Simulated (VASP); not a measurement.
Calculation: PBE GGA, VASP's PBE PAW potentials (set 64) (plane waves; VASP).

A VASP calculation is set up with these files.

**KPOINTS**
```
K-points
0
Gamma
 1 1 1
0 0 0
```

### POSCAR
```
Al31O48Si
1
    9.1758475656    -4.8065975332     0.0004141407
    9.1758475656     4.8065975332     0.0004141407
    6.6576428475    -0.0000000000     7.9357007201
Si Al O
1 31 48
Direct
  0.4275000000   0.4276880000   0.4234330000
  0.1760000000   0.1760000000   0.1760000000
  0.0740000000   0.0740000000   0.0740000000
  0.3216050000   0.3305500000   0.3205280000
  0.4260000000   0.4260000000   0.9260000000
  0.1760000000   0.1760000000   0.6760000000
  0.0740000000   0.0740000000   0.5740000000
  0.3240000000   0.3240000000   0.8240000000
  0.4260000000   0.9260000000   0.4260000000
  0.1760000000   0.6760000000   0.1760000000
  0.0740000000   0.5740000000   0.0740000000
  0.3240000000   0.8240000000   0.3240000000
  0.4260000000   0.9260000000   0.9260000000
  0.1760000000   0.6760000000   0.6760000000
  0.0792200000   0.5711240000   0.5765670000
  0.3240000000   0.8240000000   0.8240000000
  0.9260000000   0.4260000000   0.4260000000
  0.6760000000   0.1760000000   0.1760000000
  0.5740000000   0.0740000000   0.0740000000
  0.8240000000   0.3240000000   0.3240000000
  0.9260000000   0.4260000000   0.9260000000
  0.6760000000   0.1760000000   0.6760000000
  0.5714980000   0.0788980000   0.5690380000
  0.8240000000   0.3240000000   0.8240000000
  0.9260000000   0.9260000000   0.4260000000
  0.6760000000   0.6760000000   0.1760000000
  0.5777390000   0.5674180000   0.0777860000
  0.8240000000   0.8240000000   0.3240000000
  0.9260000000   0.9260000000   0.9260000000
  0.6760000000   0.6760000000   0.6760000000
  0.5740000000   0.5740000000   0.5740000000
  0.8240000000   0.8240000000   0.8240000000
  0.2220000000   0.0280000000   0.3750000000
  0.0280000000   0.3750000000   0.2220000000
  0.2780000000   0.4720000000   0.1250000000
  0.1250000000   0.2780000000   0.4720000000
  0.4720000000   0.1250000000   0.2780000000
  0.3750000000   0.2220000000   0.0280000000
  0.2220000000   0.0280000000   0.8750000000
  0.0280000000   0.3750000000   0.7220000000
  0.2782680000   0.4758550000   0.6265710000
  0.1250000000   0.2780000000   0.9720000000
  0.4720000000   0.1250000000   0.7780000000
  0.3732740000   0.2283130000   0.5285720000
  0.2255370000   0.5226650000   0.3754830000
  0.0280000000   0.8750000000   0.2220000000
  0.2780000000   0.9720000000   0.1250000000
  0.1250000000   0.7780000000   0.4720000000
  0.4672510000   0.6301970000   0.2760050000
  0.3750000000   0.7220000000   0.0280000000
  0.2220000000   0.5280000000   0.8750000000
  0.0280000000   0.8750000000   0.7220000000
  0.2780000000   0.9720000000   0.6250000000
  0.1250000000   0.7780000000   0.9720000000
  0.4720000000   0.6250000000   0.7780000000
  0.3750000000   0.7220000000   0.5280000000
  0.7220000000   0.0280000000   0.3750000000
  0.5325400000   0.3763690000   0.2188390000
  0.7780000000   0.4720000000   0.1250000000
  0.6241280000   0.2822160000   0.4678350000
  0.9720000000   0.1250000000   0.2780000000
  0.8750000000   0.2220000000   0.0280000000
  0.7220000000   0.0280000000   0.8750000000
  0.5280000000   0.3750000000   0.7220000000
  0.7780000000   0.4720000000   0.6250000000
  0.6250000000   0.2780000000   0.9720000000
  0.9720000000   0.1250000000   0.7780000000
  0.8750000000   0.2220000000   0.5280000000
  0.7220000000   0.5280000000   0.3750000000
  0.5280000000   0.8750000000   0.2220000000
  0.7780000000   0.9720000000   0.1250000000
  0.6250000000   0.7780000000   0.4720000000
  0.9720000000   0.6250000000   0.2780000000
  0.8750000000   0.7220000000   0.0280000000
  0.7220000000   0.5280000000   0.8750000000
  0.5280000000   0.8750000000   0.7220000000
  0.7780000000   0.9720000000   0.6250000000
  0.6250000000   0.7780000000   0.9720000000
  0.9720000000   0.6250000000   0.7780000000
  0.8750000000   0.7220000000   0.5280000000
```

**INCAR**
```
PREC=Normal
NELECT=383.0
LWAVE=F
LREAL=Auto   # projection in real space or not
EDIFFG=-0.03   # ionic stop
ISMEAR=0   # Gaussian
NELM=100   # most electronic steps
MAGMOM=80*0.0125
LASPH=T
NSW=60   # most ionic steps
EDIFF=1E-5
ISIF=2
IBRION=2   # conjugate gradients
NUPDOWN=1
SIGMA=0.05
NELMIN=4
ISYM=0
ISPIN=2
LORBIT=10
ENCUT=400
ALGO=Fast
GGA=PE   # PBE
LCHARG=F
SYSTEM=Al31O48Si
```

POTCAR, in this order: Si Al O (PBE.64 set). Program: vasp_gam.

The cell is charged, with a uniform compensating background. The supercell is sampled at Γ alone, which is coarse: total energies, pressure and levels can be off, energies of defects by several tenths of an eV.

What does the run give for the energy per atom (σ→0)?

- energy per atom (σ→0): -7.670 eV/atom

**OSZICAR**
```
...
  11 F= -.61361386E+03 E0= -.61359974E+03  d E =-.362967E-02  mag=     1.0000
       N       E                     dE             d eps       ncg     rms          rms(c)
DAV:   1    -0.613614224786E+03   -0.35885E-03   -0.61484E-01   928   0.195E+00    0.127E-01
RMM:   2    -0.613615361545E+03   -0.11368E-02   -0.12910E-02   928   0.263E-01    0.582E-02
RMM:   3    -0.613615358823E+03    0.27217E-05   -0.87945E-04   928   0.734E-02    0.381E-02
RMM:   4    -0.613615327985E+03    0.30838E-04   -0.23908E-04   925   0.329E-02    0.127E-02
RMM:   5    -0.613615330771E+03   -0.27862E-05   -0.33210E-05   640   0.123E-02
  12 F= -.61361533E+03 E0= -.61360138E+03  d E =-.146744E-02  mag=     1.0000
```

The cell is a supercell with a defect, built from Al2O3 (corundum): Si_Al, charge +2. The spin is spread thinly over all the oxygen atoms, with none on Si: the second electron taken out leaves a delocalised hole in the valence band, not an empty level bound to the defect.
